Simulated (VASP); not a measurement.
Level of theory: vdW-DF-cx, VASP's PBE PAW potentials (set 64) (plane waves; VASP).

VASP input:

KPOINTS:
```
Automatic mesh
0
Gamma
10 10 5
0 0 0
```

### INCAR
```
SIGMA=0.1   # width (eV)
LWAVE=F
GGA=CX
LMAXMIX=4   # l cut-off of mixed one-centre charges
EDIFF=1E-7   # SCF stop (eV)
IBRION=2   # conjugate gradients
AGGAC=0.0
ENCUT=520
ISIF=4   # ions and shape, fixed volume
ALGO=Normal
LREAL=F   # projection in real space or not
LASPH=T   # aspherical one-centre terms
PREC=Accurate
SYSTEM=TiSe2
LUSE_VDW=T
NSW=30
ISMEAR=1   # Methfessel-Paxton
LCHARG=F
EDIFFG=-0.01
NELM=100
```

### POSCAR
```
TiSe2
1
    1.7810964643    -3.0849496385     0.0000000000
    1.7810964643     3.0849496385     0.0000000000
    0.0000000000     0.0000000000     6.0347588958
Ti Se
1 2
Direct
  0.0000000000   0.0000000000   1.0000000000
  0.3333330000   0.6666670000   0.2617730474
  0.6666670000   0.3333330000   0.7382269526
```

POTCAR, in this order: Ti_sv Se (PBE.64 set). Program: vasp_std.

Output

### OSZICAR
```
       N       E                     dE             d eps       ncg     rms          rms(c)
DAV:   1     0.202870229037E+03    0.20287E+03   -0.11603E+04  1856   0.146E+03
DAV:   2     0.626329461232E+01   -0.19661E+03   -0.19472E+03  1960   0.363E+02
DAV:   3    -0.152330704883E+02   -0.21496E+02   -0.21060E+02  2928   0.104E+02
DAV:   4    -0.158266878965E+02   -0.59362E+00   -0.59334E+00  2304   0.181E+01
DAV:   5    -0.158513441159E+02   -0.24656E-01   -0.24654E-01  2968   0.313E+00    0.123E+01
DAV:   6    -0.146823884861E+02    0.11690E+01   -0.55043E+01  2552   0.498E+01    0.131E+01
DAV:   7    -0.129854828384E+02    0.16969E+01   -0.40889E+01  2632   0.393E+01    0.521E+00
DAV:   8    -0.126199348863E+02    0.36555E+00   -0.47351E+00  2352   0.156E+01    0.197E+00
DAV:   9    -0.125825593708E+02    0.37376E-01   -0.28529E-01  2280   0.393E+00    0.671E-01
DAV:  10    -0.125811706540E+02    0.13887E-02   -0.61099E-02  2480   0.174E+00    0.266E-01
DAV:  11    -0.125815540395E+02   -0.38339E-03   -0.23532E-02  2480   0.992E-01    0.202E-01
DAV:  12    -0.125808307066E+02    0.72333E-03   -0.42346E-03  2480   0.435E-01    0.405E-02
DAV:  13    -0.125808293726E+02    0.13340E-05   -0.69927E-05  2200   0.663E-02    0.280E-02
DAV:  14    -0.125808178254E+02    0.11547E-04   -0.86969E-05  2832   0.543E-02    0.444E-03
DAV:  15    -0.125808184124E+02   -0.58700E-06   -0.21801E-06  1952   0.125E-02    0.172E-03
DAV:  16    -0.125808184678E+02   -0.55374E-07   -0.44590E-07  2048   0.462E-03
   1 F= -.12580818E+02 E0= -.12581065E+02  d E =-.125808E+02
       N       E                     dE             d eps       ncg     rms          rms(c)
DAV:   1    -0.125969962548E+02   -0.16178E-01   -0.11862E+00  1856   0.612E+00    0.426E-01
DAV:   2    -0.126010939378E+02   -0.40977E-02   -0.49953E-02  1992   0.132E+00    0.223E-01
DAV:   3    -0.126010419940E+02    0.51944E-04   -0.11725E-03  2864   0.256E-01    0.143E-01
DAV:   4    -0.126010312770E+02    0.10717E-04   -0.10029E-03  2576   0.198E-01    0.113E-01
DAV:   5    -0.126009731042E+02    0.58173E-04   -0.51044E-04  2336   0.173E-01    0.104E-02
DAV:   6    -0.126009724793E+02    0.62492E-06   -0.21545E-05  2168   0.412E-02    0.732E-03
DAV:   7    -0.126009728784E+02   -0.39912E-06   -0.18015E-06  2552   0.911E-03    0.376E-03
DAV:   8    -0.126009729868E+02   -0.10844E-06   -0.31413E-07  1720   0.450E-03    0.790E-04
DAV:   9    -0.126009730277E+02   -0.40839E-07   -0.66024E-08  1048   0.225E-03
   2 F= -.12600973E+02 E0= -.12601179E+02  d E =-.201546E-01
       N       E                     dE             d eps       ncg     rms          rms(c)
DAV:   1    -0.126034803644E+02   -0.25074E-02   -0.70678E-01  1856   0.472E+00    0.324E-01
DAV:   2    -0.126059042165E+02   -0.24239E-02   -0.29670E-02  1984   0.102E+00    0.175E-01
DAV:   3    -0.126058752915E+02    0.28925E-04   -0.72428E-04  2872   0.203E-01    0.112E-01
DAV:   4    -0.126058686659E+02    0.66256E-05   -0.60044E-04  2608   0.156E-01    0.883E-02
DAV:   5    -0.126058358520E+02    0.32814E-04   -0.29259E-04  2336   0.132E-01    0.794E-03
DAV:   6    -0.126058355805E+02    0.27149E-06   -0.12675E-05  2176   0.315E-02    0.561E-03
DAV:   7    -0.126058358662E+02   -0.28566E-06   -0.10520E-06  2552   0.694E-03    0.288E-03
DAV:   8    -0.126058359490E+02   -0.82834E-07   -0.16632E-07  1024   0.344E-03
   3 F= -.12605836E+02 E0= -.12606008E+02  d E =-.250175E-01
       N       E                     dE             d eps       ncg     rms          rms(c)
DAV:   1    -0.126240626339E+02   -0.18227E-01   -0.85953E-01  1856   0.100E+01    0.799E-01
DAV:   2    -0.126198458757E+02    0.42168E-02   -0.16088E-01  2064   0.290E+00    0.703E-01
DAV:   3    -0.126133692070E+02    0.64767E-02   -0.69114E-02  2536   0.186E+00    0.302E-01
DAV:   4    -0.126112731912E+02    0.20960E-02   -0.93219E-03  2272   0.635E-01    0.717E-02
DAV:   5    -0.126112497094E+02    0.23482E-04   -0.42815E-04  2088   0.165E-01    0.218E-02
DAV:   6    -0.126112485046E+02    0.12048E-05   -0.30437E-05  2496   0.414E-02    0.876E-03
DAV:   7    -0.126112491722E+02   -0.66757E-06   -0.32891E-06  2256   0.154E-02    0.295E-03
DAV:   8    -0.126112494841E+02   -0.31193E-06   -0.57437E-07  2120   0.646E-03    0.120E-03
DAV:   9    -0.126112495144E+02   -0.30296E-07   -0.37798E-08  1080   0.147E-03
   4 F= -.12611250E+02 E0= -.12611415E+02  d E =-.541357E-02
       N       E                     dE             d eps       ncg     rms          rms(c)
DAV:   1    -0.126511344408E+02   -0.39885E-01   -0.24245E+00  1856   0.168E+01    0.136E+00
DAV:   2    -0.126421256905E+02    0.90088E-02   -0.48693E-01  2128   0.506E+00    0.124E+00
DAV:   3    -0.126203790124E+02    0.21747E-01   -0.20962E-01  2512   0.325E+00    0.508E-01
DAV:   4    -0.126144647178E+02    0.59143E-02   -0.24967E-02  2224   0.105E+00    0.126E-01
DAV:   5    -0.126144104368E+02    0.54281E-04   -0.11574E-03  2112   0.273E-01    0.368E-02
DAV:   6    -0.126144086679E+02    0.17689E-05   -0.79128E-05  2496   0.678E-02    0.148E-02
DAV:   7    -0.126144112588E+02   -0.25909E-05   -0.84105E-06  2256   0.238E-02    0.509E-03
DAV:   8    -0.126144122270E+02   -0.96828E-06   -0.16313E-06  2176   0.109E-02    0.191E-03
DAV:   9    -0.126144123118E+02   -0.84766E-07   -0.17128E-07  1656   0.288E-03
   5 F= -.12614412E+02 E0= -.12614591E+02  d E =-.857636E-02
```

OUTCAR:
```
------------------------ aborting loop because EDIFF is reached ----------------------------------------
  FORCE on cell =-STRESS in cart. coord.  units (eV):
  Direction    XX          YY          ZZ          XY          YZ          ZX
  --------------------------------------------------------------------------------------
  Total       -0.6208842     -0.6208842     -0.6300938     -0.0000000      0.0000000      0.0000000
  in kB      -15.0001558    -15.0001563    -15.2226539     -0.0000000      0.0000000      0.0000000
  external PRESSURE =     -15.0743220 kB  Pullay stress =       0.0000000 kB
  volume of cell :       66.32
      direct lattice vectors                 reciprocal lattice vectors
     1.763060959 -3.053711209  0.000000000     0.283597681 -0.163735195  0.000000000
     1.763060959  3.053711209  0.000000000     0.283597681  0.163735195  0.000000000
     0.000000000  0.000000000  6.158857445     0.000000000  0.000000000  0.162367778
  FREE ENERGIE OF THE ION-ELECTRON SYSTEM (eV)
  ---------------------------------------------------
  free  energy   TOTEN  =       -12.6144123118 eV

  energy  without entropy=      -12.6149498151  energy(sigma->0) =      -12.61459148

 reached required accuracy - stopping structural energy minimisation
```
(Selected blocks of OUTCAR.)

**CONTCAR**
```
TiSe2
   1.00000000000000
     1.7630609591928150   -3.0537112090424317    0.0000000000000000
     1.7630609591928150    3.0537112090424317    0.0000000000000000
     0.0000000000000000    0.0000000000000000    6.1588574449615718
  Ti              Se
     1     2
Direct
     0.0000000000000000    0.0000000000000000    0.0000000000000000
     0.3333330000000032    0.6666669999999968    0.2508262504902112
     0.6666669999999968    0.3333330000000032    0.7491737495097888
```

The compound is TiSe2 in the 1T layered structure. This cell is one point of a volume scan, at 1.06 of the reference volume. Symmetry was kept, so distortions that lower it aren't found.
